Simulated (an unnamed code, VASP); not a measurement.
# Pd (Pd wire along [100], 24 atoms a period) in two plane-wave programs, part 2 of 2

One calculation is typed for both programs; each brings its own data sets. How far apart do they land? The structure shown is the end of the unnamed-code relaxation below.

VASP 6.6.1 and the unnamed code.

So far: The structure; the unnamed code: relaxation, PBE.

## 3. VASP: single point, PBE

Level of this step: PBE; plane waves and PAW (Pd) (VASP).

The same cell, functional, mesh and smearing now go to VASP, with its own data sets.

Lines of VASP's logs that name or quote its potential files are left out.

File INCAR:

```
SYSTEM = Pd
PREC = Accurate
ENCUT = 500
EDIFF = 1E-06
NELM = 120
ISMEAR = -1
SIGMA = 0.05
LREAL = .FALSE.
ALGO = Normal
GGA = PE
NBANDS = 148
LASPH = .TRUE.
LORBIT = 11
LWAVE = .FALSE.
LCHARG = .FALSE.
ISIF = 2
GGA_COMPAT = .FALSE.
KPAR = 4
```

File POSCAR:

```
Pd
1.0
   16.6500000000      0.0000000000      0.0000000000
    0.0000000000     16.6500000000      0.0000000000
    0.0000000000      0.0000000000      2.7535167720
Pd
24
Direct
    0.1537361091      0.4289172352      0.0000000000
    0.2875332914      0.2875332914      0.0000000000
    0.2916904390      0.5710507272      0.0000000000
    0.4289172352      0.1537361091      0.0000000000
    0.4303052900      0.4303052900      0.0000000000
    0.4289492728      0.7083095610      0.0000000000
    0.5710507272      0.2916904390      0.0000000000
    0.5696947100      0.5696947100      0.0000000000
    0.5710827648      0.8462638909      0.0000000000
    0.7083095610      0.4289492728      0.0000000000
    0.7124667086      0.7124667086      0.0000000000
    0.8462638909      0.5710827648      0.0000000000
    0.1537361091      0.5710827648      0.5000000000
    0.2916904390      0.4289492728      0.5000000000
    0.2875332914      0.7124667086      0.5000000000
    0.4289492728      0.2916904390      0.5000000000
    0.4303052900      0.5696947100      0.5000000000
    0.4289172352      0.8462638909      0.5000000000
    0.5710827648      0.1537361091      0.5000000000
    0.5696947100      0.4303052900      0.5000000000
    0.5710507272      0.7083095610      0.5000000000
    0.7124667086      0.2875332914      0.5000000000
    0.7083095610      0.5710507272      0.5000000000
    0.8462638909      0.4289172352      0.5000000000
```

File KPOINTS:

```
Automatic mesh
0
Gamma
1 1 21
0 0 0
```

PAW data sets: Pd (PBE family, release 64).

The run is started by

```console
$ mpirun -np 4 vasp_std
```

Numbers of over 12 decimals in the logs are rounded to 6 here.

Output:

```text
[banner, memory and clock lines left out]
running    4 mpi-ranks, on    1 nodes
 distrk:  each k-point on    1 cores,    4 groups
 distr:  one band on    1 cores,    1 groups

 POSCAR found type information on POSCAR Pd
 POSCAR found :  1 types and      24 ions
|                                                                             |
|               ----> ADVICE to this user running VASP <----                  |
|                                                                             |
|     You have a (more or less) 'large supercell' and for larger cells it     |
|     might be more efficient to use real-space projection operators.         |
|     Therefore, try LREAL= Auto in the INCAR file.                           |
|     Mind: For very accurate calculation, you might also keep the            |
|     reciprocal projection scheme (i.e. LREAL=.FALSE.).                      |
|                                                                             |

 LDA part: xc-table for (Slater+PW92), standard interpolation
 POSCAR, INCAR and KPOINTS ok, starting setup
 FFT: planning ... GRIDC
 FFT: planning ... GRID_SOFT
 FFT: planning ... GRID
 WAVECAR not read
 entering main loop
       N       E                     dE             d eps       ncg     rms          rms(c)
DAV:   1     0.152508620983E+04    0.15251E+04   -0.11076E+05  3280   0.140E+03
DAV:   2    -0.400116740715E+02   -0.15651E+04   -0.14679E+04  3512   0.312E+02
DAV:   3    -0.115927537599E+03   -0.75916E+02   -0.67415E+02  3744   0.616E+01
DAV:   4    -0.118713386068E+03   -0.27858E+01   -0.26881E+01  3728   0.110E+01
DAV:   5    -0.118796722471E+03   -0.83336E-01   -0.83195E-01  4056   0.205E+00    0.302E+01
DAV:   6    -0.113655676277E+03    0.51410E+01   -0.17512E+01  3324   0.132E+01    0.173E+01
DAV:   7    -0.128283254607E+03   -0.14628E+02   -0.21357E+01  3936   0.330E+01    0.317E+01
DAV:   8    -0.116789417684E+03    0.11494E+02   -0.39715E+01  3988   0.268E+01    0.181E+01
DAV:   9    -0.113009617372E+03    0.37798E+01   -0.65880E+00  3596   0.156E+01    0.664E+00
DAV:  10    -0.113850863594E+03   -0.84125E+00   -0.29583E+00  3492   0.981E+00    0.122E+01
DAV:  11    -0.112718850652E+03    0.11320E+01   -0.40168E+00  3440   0.709E+00    0.172E+00
DAV:  12    -0.112714642484E+03    0.42082E-02   -0.13253E-01  3504   0.173E+00    0.173E+00
DAV:  13    -0.112703620500E+03    0.11022E-01   -0.44848E-02  3392   0.120E+00    0.790E-01
DAV:  14    -0.112701240163E+03    0.23803E-02   -0.57059E-03  3548   0.331E-01    0.625E-01
[...]
DAV:  20    -0.112698364012E+03   -0.18315E-03   -0.43571E-05  3364   0.254E-02    0.241E-02
DAV:  21    -0.112698481489E+03   -0.11748E-03   -0.10754E-05  3524   0.141E-02    0.107E-02
DAV:  22    -0.112698594483E+03   -0.11299E-03   -0.47939E-06  2648   0.579E-03    0.126E-02
DAV:  23    -0.112698672931E+03   -0.78447E-04   -0.73457E-06  2612   0.120E-02    0.861E-03
DAV:  24    -0.112698686798E+03   -0.13867E-04   -0.14327E-06  2160   0.611E-03    0.174E-03
DAV:  25    -0.112698691405E+03   -0.46069E-05   -0.29552E-07  1984   0.127E-03    0.150E-03
DAV:  26    -0.112698692542E+03   -0.11375E-05   -0.10826E-07  1928   0.149E-03    0.106E-03
DAV:  27    -0.112698692993E+03   -0.45059E-06   -0.53513E-08  1908   0.605E-04
   1 F= -.11269869E+03 E0= -.11248808E+03  d E =-.421226E+00
```

Hardware: 4 MPI ranks of Intel Xeon Platinum 8375C at 2.90GHz (Ice Lake), shared host.

From OUTCAR (step 3):

```text
ion  position               nearest neighbor table
   1  0.154  0.429  0.000-  14 2.68  14 2.68  13 2.74  13 2.74   2 3.24   3 3.30
   2  0.288  0.288  0.000-  14 2.73  16 2.73  14 2.73  16 2.73   1 3.24   4 3.24   5 3.36
   3  0.292  0.571  0.000-  13 2.68  13 2.68  17 2.69  17 2.69  15 2.73  15 2.73  14 2.74  14 2.74
                             6 3.23   5 3.29   1 3.30
   4  0.429  0.154  0.000-  16 2.68  16 2.68  19 2.74  19 2.74   2 3.24   7 3.30
   5  0.430  0.430  0.000-  14 2.69  16 2.69  14 2.69  16 2.69  17 2.70  20 2.70  17 2.70  20 2.70
                             8 3.28   7 3.29   3 3.29   2 3.36
   6  0.429  0.708  0.000-  18 2.68  18 2.68  17 2.69  17 2.69  15 2.73  15 2.73  21 2.74  21 2.74
                             3 3.23   8 3.29   9 3.30
   7  0.571  0.292  0.000-  19 2.68  19 2.68  20 2.69  20 2.69  22 2.73  22 2.73  16 2.74  16 2.74
                            10 3.23   5 3.29   4 3.30
   8  0.570  0.570  0.000-  21 2.69  23 2.69  21 2.69  23 2.69  17 2.70  20 2.70  17 2.70  20 2.70
                             5 3.28   6 3.29  10 3.29  11 3.36
   9  0.571  0.846  0.000-  21 2.68  21 2.68  18 2.74  18 2.74  11 3.24   6 3.30
  10  0.708  0.429  0.000-  24 2.68  24 2.68  20 2.69  20 2.69  22 2.73  22 2.73  23 2.74  23 2.74
                             7 3.23   8 3.29  12 3.30
  11  0.712  0.712  0.000-  21 2.73  23 2.73  21 2.73  23 2.73   9 3.24  12 3.24   8 3.36
  12  0.846  0.571  0.000-  23 2.68  23 2.68  24 2.74  24 2.74  11 3.24  10 3.30
  13  0.154  0.571  0.500-   3 2.68   3 2.68   1 2.74   1 2.74  15 3.24  14 3.30
  14  0.292  0.429  0.500-   1 2.68   1 2.68   5 2.69   5 2.69   2 2.73   2 2.73   3 2.74   3 2.74
                            16 3.23  17 3.29  13 3.30
  15  0.288  0.712  0.500-   3 2.73   6 2.73   3 2.73   6 2.73  13 3.24  18 3.24  17 3.36
  16  0.429  0.292  0.500-   4 2.68   4 2.68   5 2.69   5 2.69   2 2.73   2 2.73   7 2.74   7 2.74
                            14 3.23  20 3.29  19 3.30
  17  0.430  0.570  0.500-   3 2.69   6 2.69   3 2.69   6 2.69   5 2.70   5 2.70   8 2.70   8 2.70
                            20 3.28  14 3.29  21 3.29  15 3.36
  18  0.429  0.846  0.500-   6 2.68   6 2.68   9 2.74   9 2.74  15 3.24  21 3.30
  19  0.571  0.154  0.500-   7 2.68   7 2.68   4 2.74   4 2.74  22 3.24  16 3.30
  20  0.570  0.430  0.500-   7 2.69  10 2.69   7 2.69  10 2.69   5 2.70   8 2.70   8 2.70   5 2.70
                            17 3.28  16 3.29  23 3.29  22 3.36
  21  0.571  0.708  0.500-   9 2.68   9 2.68   8 2.69   8 2.69  11 2.73  11 2.73   6 2.74   6 2.74
                            23 3.23  17 3.29  18 3.30
  22  0.712  0.288  0.500-   7 2.73  10 2.73   7 2.73  10 2.73  19 3.24  24 3.24  20 3.36
  23  0.708  0.571  0.500-  12 2.68  12 2.68   8 2.69   8 2.69  11 2.73  11 2.73  10 2.74  10 2.74
                            21 3.23  20 3.29  24 3.30
  24  0.846  0.429  0.500-  10 2.68  10 2.68  12 2.74  12 2.74  22 3.24  23 3.30

  LATTYP: Found a simple tetragonal cell.
 ALAT       =    16.6500000000
 C/A-ratio  =     0.1653763827

 Subroutine GETGRP returns: Found 16 space group operations
 (whereof  8 operations were pure point group operations)

The static configuration has the point symmetry D_2h.
 The point group associated with its full space group is D_4h.

 Found     11 irreducible k-points:

   k-points           NKPTS =     11   k-points in BZ     NKDIM =     11   number of bands    NBANDS=    148

   dimension x,y,z NGX =   126 NGY =  126 NGZ =   20
   dimension x,y,z NGXF=   252 NGYF=  252 NGZF=   40

   ENCUT  =  500.0 eV  36.75 Ry    6.06 a.u.  30.36 30.36  5.02*2*pi/ulx,y,z

   NELECT =     240.0000    total number of electrons

 k-points in reciprocal lattice and weights: Automatic mesh
   0.00000000  0.00000000  0.00000000       0.048
   0.00000000  0.00000000  0.04761905       0.095
   0.00000000  0.00000000  0.09523810       0.095
   0.00000000  0.00000000  0.14285714       0.095
   0.00000000  0.00000000  0.19047619       0.095
   0.00000000  0.00000000  0.23809524       0.095
   0.00000000  0.00000000  0.28571429       0.095
   0.00000000  0.00000000  0.33333333       0.095
   0.00000000  0.00000000  0.38095238       0.095
   0.00000000  0.00000000  0.42857143       0.095
   0.00000000  0.00000000  0.47619048       0.095

 average (electrostatic) potential at core
       1 -77.7145       2 -77.7104       3 -78.4189       4 -77.7145       5 -78.4910
       6 -78.4189       7 -78.4189       8 -78.4910       9 -77.7145      10 -78.4189
      11 -77.7104      12 -77.7145      13 -77.7145      14 -78.4189      15 -77.7104
      16 -78.4189      17 -78.4910      18 -77.7145      19 -77.7145      20 -78.4910
      21 -78.4189      22 -77.7104      23 -78.4189      24 -77.7145

 E-fermi :   1.8914

 k-point     1 :       0.0000    0.0000    0.0000
  band No.  band energies     occupation
    ...
    120       1.8954      0.96078
    121       1.9200      0.72221
    122       1.9200      0.72221
    123       1.9214      0.70864
    124       1.9249      0.67692
    125       1.9748      0.31754
    126       1.9748      0.31754
    127       1.9755      0.31399
    128       2.0481      0.08346
    129       2.0726      0.05203
    ...

 k-point     2 :       0.0000    0.0000    0.0476
  band No.  band energies     occupation
    ...
    121       1.8878      1.03635
    122       1.9095      0.82097
    123       1.9095      0.82097
    124       1.9304      0.62911
    125       1.9304      0.62911
    126       1.9622      0.39066
    127       1.9652      0.37239
    128       1.9652      0.37239
    129       1.9740      0.32173
    130       2.0040      0.19046
    ...

 k-point     3 :       0.0000    0.0000    0.0952
  band No.  band energies     occupation
    ...
    123       1.8092      1.67611
    124       1.8211      1.60641
    125       1.8211      1.60641
    126       1.8736      1.17640
    127       1.8736      1.17640
    128       2.0227      0.13519
    129       2.0227      0.13519
    130       2.0614      0.06468
    131       2.2647      0.00115
    132       2.4855      0.00001
    ...

  Total       -2.1060404     -2.1060404     -0.6187780      0.0000000      0.0000000      0.0000000
  in kB       -4.4203949     -4.4203949     -1.2987611      0.0000000      0.0000000      0.0000000
  external PRESSURE =      -3.3798503 kB  Pullay stress =       0.0000000 kB

  energy-cutoff  :      500.00
  volume of cell :      763.34
      direct lattice vectors                 reciprocal lattice vectors
    16.650000000  0.000000000  0.000000000     0.060060060  0.000000000  0.000000000
     0.000000000 16.650000000  0.000000000     0.000000000  0.060060060  0.000000000
     0.000000000  0.000000000  2.753516772     0.000000000  0.000000000  0.363171930

 POSITION                                       TOTAL-FORCE (eV/Angst)
 -----------------------------------------------------------------------------------
      2.55971      7.14147      0.00000         0.017151      0.005531      0.000000
      4.78743      4.78743      0.00000         0.008753      0.008753     -0.000000
      4.85665      9.50799      0.00000        -0.004617     -0.002330     -0.000000
      7.14147      2.55971      0.00000         0.005531      0.017151     -0.000000
      7.16458      7.16458      0.00000        -0.005950     -0.005950      0.000000
      7.14201     11.79335      0.00000         0.002330      0.004617     -0.000000
      9.50799      4.85665      0.00000        -0.002330     -0.004617      0.000000
      9.48542      9.48542      0.00000         0.005950      0.005950     -0.000000
      9.50853     14.09029      0.00000        -0.005531     -0.017151      0.000000
     11.79335      7.14201      0.00000         0.004617      0.002330      0.000000
     11.86257     11.86257      0.00000        -0.008753     -0.008753      0.000000
     14.09029      9.50853      0.00000        -0.017151     -0.005531     -0.000000
      2.55971      9.50853      1.37676         0.017151     -0.005531     -0.000000
      4.85665      7.14201      1.37676        -0.004617      0.002330      0.000000
      4.78743     11.86257      1.37676         0.008753     -0.008753      0.000000
      7.14201      4.85665      1.37676         0.002330     -0.004617      0.000000
      7.16458      9.48542      1.37676        -0.005950      0.005950      0.000000
      7.14147     14.09029      1.37676         0.005531     -0.017151      0.000000
      9.50853      2.55971      1.37676        -0.005531      0.017151     -0.000000
      9.48542      7.16458      1.37676         0.005950     -0.005950      0.000000
      9.50799     11.79335      1.37676        -0.002330      0.004617     -0.000000
     11.86257      4.78743      1.37676        -0.008753      0.008753     -0.000000
     11.79335      9.50799      1.37676         0.004617     -0.002330     -0.000000
     14.09029      7.14147      1.37676        -0.017151      0.005531      0.000000
 -----------------------------------------------------------------------------------
    total drift:                                0.000000      0.000000     -0.000000

  FREE ENERGIE OF THE ION-ELECTRON SYSTEM (eV)
  ---------------------------------------------------
  free  energy   TOTEN  =      -112.6986929929 eV

  energy  without entropy=     -112.2774674820  energy(sigma->0) =     -112.48808024

 total charge
# of ion       s       p       d       tot
------------------------------------------
    1        0.421   0.258   8.546   9.225
    2        0.417   0.256   8.542   9.215
    3        0.485   0.465   8.452   9.402
    4        0.421   0.258   8.546   9.225
    5        0.501   0.477   8.473   9.452
    6        0.485   0.465   8.452   9.402
    7        0.485   0.465   8.452   9.402
    8        0.501   0.477   8.473   9.452
    9        0.421   0.258   8.546   9.225
   10        0.485   0.465   8.452   9.402
   11        0.417   0.256   8.542   9.215
   12        0.421   0.258   8.546   9.225
   13        0.421   0.258   8.546   9.225
   14        0.485   0.465   8.452   9.402
   15        0.417   0.256   8.542   9.215
   16        0.485   0.465   8.452   9.402
   17        0.501   0.477   8.473   9.452
   18        0.421   0.258   8.546   9.225
   19        0.421   0.258   8.546   9.225
   20        0.501   0.477   8.473   9.452
   21        0.485   0.465   8.452   9.402
   22        0.417   0.256   8.542   9.215
   23        0.485   0.465   8.452   9.402
   24        0.421   0.258   8.546   9.225
--------------------------------------------------
tot         10.920   8.710 204.051 223.681

[... 3 further parts left out ...]
```

## 4. Differences

Known differences besides the potentials themselves: the data sets hold 432 valence electrons in the unnamed code (on its PAW soft_1 files) and 240 in VASP; the cutoff is 420 eV in the unnamed code and 500 eV in VASP; the unnamed code's pressure holds a Pulay correction, VASP's none. Total energies have different zeros and are not compared.

Compared:

| quantity | unnamed code | VASP | difference |
| --- | --- | --- | --- |
| pressure (GPa) | -0.21 | -0.34 | +0.13 |

The largest component of a force difference here is 15 meV/Å.

## 5. Outcome

```yaml
difference_in_pressure_single_point_pbe: 0.13 GPa
r_m_s_force_difference_single_point_pbe: 7.4 meV/Å
```

**Reading.** The r.m.s. force difference is 7.4 meV/Å (single point, PBE), within the 12 meV/Å picked in this series as the mark of a large difference. The data sets hold unlike numbers of valence electrons (432 in the unnamed code and 240 in VASP), so part of the differences may come from the potentials. Such differences can come from data sets, numerical settings and the points named under the comparisons, not from the functional's error against experiment.

[Lines on the potential files, build, host, timing and source positions are cut from VASP's logs without a mark.]

[Logs are printed without paths, hosts, clocks, repeated set-up lines and the standing remarks that a program may print on its own settings, such as how far it seeks lower states.]

[Hosts, paths, dates, database ids (printed as entryN), source tags and the programs' standing remarks are cut or masked in the printed files.]

[VASP runs that did not converge can be left out without a line of their own.]
